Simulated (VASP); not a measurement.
# SnH4N2F2 (P1) in VASP: single point with PBE

Aim: the single point of SnH4N2F2 with PBE.

Everything below comes from runs of VASP 6.6.1. Logs are shortened: lines on timing, memory, paths and dates and some standing lists are left out, and cuts for length are marked.

### Step 1. The cell of the first run

The typed cell holds 9 atoms: a = 3.312 Å, b = 5.675 Å, c = 5.191 Å, α = 74.20°, β = 92.10°, γ = 107.20°.

### Step 2. Single point, PBE

Contents of INCAR:

```
ALGO     = Normal         # electronic algorithm
EDIFF    = 1E-7           # SCF threshold, eV
ENCUT    = 520            # plane-wave cutoff, eV
GGA      = PE             # functional
ISIF     = 2              # what is computed and relaxed
ISMEAR   = -1             # smearing method
LASPH    = True           # aspherical terms in the spheres
LCHARG   = False          # write CHGCAR
LREAL    = False          # projectors in reciprocal space
LWAVE    = False          # write WAVECAR
NBANDS   = 31             # bands
NELECT   = 43.0         
NELM     = 100            # most SCF steps
PREC     = Accurate       # precision mode
SIGMA    = 0.05           # smearing width, eV
```

Contents of KPOINTS:

```
k-points
0
Gamma
  5 3 3
```

Contents of POSCAR:

```
SnH4N2F2
1.0
   -0.0065940000      3.3111910000      0.0615010000
    5.4245580000     -1.6664470000     -0.0508400000
    1.4024700000     -0.0946330000     -4.9973260000
Sn F N H
1 2 2 4
Direct
    0.9979420516      0.0016178929      0.0024685563
    0.9507063460      0.7703206063      0.7633683076
    0.1128637822      0.2413093221      0.2611070540
    0.6047461805      0.2040195964      0.7633728795
    0.3850412732      0.7751483052      0.2413178335
    0.6148936972      0.2081648942      0.5623272274
    0.3943724085      0.8172282564      0.4199992982
    0.6962127451      0.3847829472      0.7667197247
    0.2852837275      0.5747268787      0.2410895587
```

Potentials or basis: VASP PAW PBE potentials, release 64 (Sn_d, F, N, H).

Command:

```console
> cat potpaw_PBE.64/Sn_d/POTCAR potpaw_PBE.64/F/POTCAR potpaw_PBE.64/N/POTCAR potpaw_PBE.64/H/POTCAR > POTCAR
> mpirun -np 1 vasp_std > vasp.out
```

OUTCAR:

```text
EDIFF = 1E-7
   ENCUT = 520
   GGA = PE
   ISIF = 2
   ISMEAR = -1
   LASPH = True
   LREAL = False
   NELECT = 43.0
   NELM = 100
   PREC = Accurate

 ion  position               nearest neighbor table
   1  0.998  0.002  0.002-   2 2.01   3 2.11   4 2.13   5 2.20   4 2.22   5 2.25
   2  0.951  0.770  0.763-   1 2.01
   3  0.113  0.241  0.261-   1 2.11
   4  0.605  0.204  0.763-   8 0.98   6 1.04   1 2.13   1 2.22
   5  0.385  0.775  0.241-   7 1.02   9 1.09   1 2.20   1 2.25
   6  0.615  0.208  0.562-   4 1.04
   7  0.394  0.817  0.420-   5 1.02
   8  0.696  0.385  0.767-   4 0.98
   9  0.285  0.575  0.241-   5 1.09

  LATTYP: Found a triclinic cell.
 ALAT       =     6.5662405438
 B/A-ratio  =     1.7069805199
 C/A-ratio  =     0.9220663363
 COS(alpha) =     0.0105804876
 COS(beta)  =     0.6000821309
 COS(gamma) =     0.7805670477

  Lattice vectors:

 A1 = (   4.0220880000,  -1.5718140000,   4.9464860000)
 A2 = (   9.4334580000,   3.3841210000,   5.0186480000)
 A3 = (  -1.3958760000,  -3.2165580000,   4.9358250000)

Analysis of symmetry for initial positions (statically):
=====================================================================
 Subroutine PRICEL returns:
 Original cell was already a primitive cell.

 Routine SETGRP: Setting up the symmetry group for a
 triclinic supercell.

 Subroutine GETGRP returns: Found  1 space group operations
 (whereof  1 operations were pure point group operations)
 out of a pool of  2 trial point group operations.

The static configuration has the point symmetry C_1 .

Analysis of symmetry for dynamics (positions and initial velocities):
=====================================================================
 Subroutine PRICEL returns:
 Original cell was already a primitive cell.

 Routine SETGRP: Setting up the symmetry group for a
 triclinic supercell.

 Subroutine GETGRP returns: Found  1 space group operations
 (whereof  1 operations were pure point group operations)
 out of a pool of  2 trial point group operations.

The dynamic configuration has the point symmetry C_1 .

 Subroutine INISYM returns: Found  1 space group operations
 (whereof  1 operations are pure point group operations),
 and found     1 'primitive' translations

[... 106 lines left out ...]
   EDIFF  = 0.1E-06   stopping-criterion for ELM
   LREAL  =      F    real-space projection
   EDIFFG = 0.1E-05   stopping-criterion for IOM
   NSW    =      0    number of steps for IOM
   IBRION =     -1    ionic relax: 0-MD 1-quasi-New 2-CG
   NFREE  =      0    steps in history (QN), initial steepest desc. (CG)
   ISIF   =      2    stress and relaxation
   ISYM   =      2    0-nonsym 1-usesym 2-fastsym
   POTIM  = 0.5000    time-step for ionic-motion
   TEBEG  =    0.0;   TEEND  =   0.0 temperature during run
   PSTRESS=    0.0 pullay stress
   NELECT =      43.0000    total number of electrons
   NUPDOWN=      -1.0000    fix difference up-down
   EMIN   =  10.00;   EMAX   =-10.00  energy-range for DOS
   EFERMI =   0.00;   METHOD = LEGACY
   ISMEAR =    -1;   SIGMA  =   0.05  broadening in eV -4-tet -1-fermi 0-gaus
   EFERMI_NEDOS =   21; number of points for ismear=-14 and -15
   IALGO  =     38    algorithm
   IMIX   =      4    mixing-type and parameters
     AMIX     =   0.40;   BMIX     =  1.00
     AMIX_MAG =   1.60;   BMIX_MAG =  1.00
  volume/ion in A,a.u.               =       9.95        67.17
  Fermi-wavevector in a.u.,A,eV,Ry     =   1.281812  2.422273 22.354933  1.643041
  Thomas-Fermi vector in A             =   2.414160
   LORBIT       =      0    0 simple, 1 ext, 2 COOP (PROOUT), +10 PAW based schemes
   GGA     = PE    functional components
   LHFCALC =     F    Hartree Fock is set to
   AEXX    =    0.0000 exact exchange contribution
   IVDW    =     0    specifies the selected vdW correction
   LEPSILON=     F    determine dielectric tensor
   LRPA    =     F    only Hartree local field effects (RPA)
 non-spin polarized calculation
  energy-cutoff  :      520.00
  volume of cell :       89.58
 maximum number of plane-waves:      2425
 NGX is ok and might be reduce to    28
   NGX = 13   NGY = 21   NGZ = 19

 number of electron      43.0000003 magnetization

 Free energy of the ion-electron system (eV)
  ---------------------------------------------------
  ext. energy  EPLUGINS =         0.00000000
  ---------------------------------------------------
  free energy    TOTEN  =       -40.81783905 eV

  energy without entropy =      -40.79933902  energy(sigma->0) =      -40.80858903

 E-fermi :   5.9427     XC(G=0):  -9.2927

 val. band max:        5.9076244807   @ k =   0.4000  -0.3333   0.3333
 cond. band min:       5.9504499284   @ k =  -0.4000  -0.0000   0.3333
 fundamental gap:      0.0428254477
 Fermi energy:         5.9427007038

 k-point     1 :       0.0000    0.0000    0.0000
  band No.  band energies     occupation
      1     -20.9836      2.00000
      2     -20.3263      2.00000
      3     -18.2233      2.00000
      4     -18.1345      2.00000
      5     -18.1046      2.00000
      6     -18.0985      2.00000
[... 771 lines left out ...]
     30      12.9035      0.00000
     31      13.6975      0.00000

------------------------ aborting loop because EDIFF is reached ----------------------------------------

  FORCE on cell =-STRESS in cart. coord.  units (eV):
  Direction    XX          YY          ZZ          XY          YZ          ZX
  --------------------------------------------------------------------------------------
  -------------------------------------------------------------------------------------
  Total       14.6479931     17.1925177     14.5842298     -0.3861640     -1.3952000     -0.9729844
  in kB      261.9801839    307.4891512    260.8397751     -6.9065658    -24.9532308    -17.4018812
  external PRESSURE =     276.7697034 kB  Pullay stress =       0.0000000 kB

 VOLUME and BASIS-vectors are now :
 -----------------------------------------------------------------------------
  energy-cutoff  :      520.00
  volume of cell :       89.58
      direct lattice vectors                 reciprocal lattice vectors
    -0.006594000  3.311191000  0.061501000     0.092909035  0.301813016  0.020359021
     5.424558000 -1.666447000 -0.050840000     0.184649812 -0.000594997  0.051832146
     1.402470000 -0.094633000 -4.997326000    -0.000735113  0.003720400 -0.200383774

 POSITION                                       TOTAL-FORCE (eV/Angst)
 -----------------------------------------------------------------------------------
      0.00566      3.30145      0.04896         0.230559      0.137401     -0.914567
      5.24298      1.79203     -3.79549        -1.619044     -0.065292      0.965313
      1.67445     -0.05312     -1.31016         1.234894     -0.026769     -0.741763
      2.17334      1.59020     -3.78800        -0.984931     -0.390214      1.849260
      4.54074     -0.03963     -1.22167        -1.867283      0.324256      0.472413
      1.91379      1.63592     -2.78290         0.127289     -0.149988     -0.275961
      5.01954     -0.09577     -2.11617        -0.665947      0.140895     -0.549921
      3.15799      1.59152     -3.80829         1.973325      0.115229     -0.036264
      3.45388     -0.03594     -1.21648         1.571137     -0.085518     -0.768510
 -----------------------------------------------------------------------------------
    total drift:                                0.000023      0.000941      0.000589

  FREE ENERGIE OF THE ION-ELECTRON SYSTEM (eV)
  ---------------------------------------------------
  free  energy   TOTEN  =       -40.8178390461 eV

  energy  without entropy=      -40.7993390196  energy(sigma->0) =      -40.80858903
```

stdout:

```text
POSCAR found type information on POSCAR SnF N H
 POSCAR found :  4 types and       9 ions
 scaLAPACK will be used
 LDA part: xc-table for (Slater+PW92), standard interpolation
 POSCAR, INCAR and KPOINTS ok, starting setup
 FFT: planning ... GRIDC
 FFT: planning ... GRID_SOFT
 FFT: planning ... GRID
 WAVECAR not read
 entering main loop
 the old and the new charge density differ
 old charge density:    42.00000 new   43.00000
    0.153E+01
```

It took 91 s on 1 thread of Intel Xeon Platinum 8375C at 2.90GHz (Ice Lake), shared host; peak memory 0.24 GiB.

What came out:

```yaml
Free_energy: -40.8178 eV
Largest_force: 2.131 eV/Å
```

Forces on the atoms (eV/Å):
```
Sn   0.231  0.137 -0.915
F   -1.619 -0.065  0.965
F    1.235 -0.027 -0.742
N   -0.985 -0.390  1.849
N   -1.867  0.324  0.472
H    0.127 -0.150 -0.276
H   -0.666  0.141 -0.550
H    1.973  0.115 -0.036
H    1.571 -0.086 -0.769
```

Caveat: the k points lie up to 0.42 Å⁻¹ apart, too coarse for converged energies and pressures of a metal; the cell carries a net charge on a neutralising background, which shifts energy and pressure; the cell is charged against a uniform background, so pressure and absolute levels hang on convention; spin-orbit coupling is left out, which moves the levels of the heavy elements; an odd number of electrons without spin polarisation forces a metal; a magnetic or distorted state may lie lower.
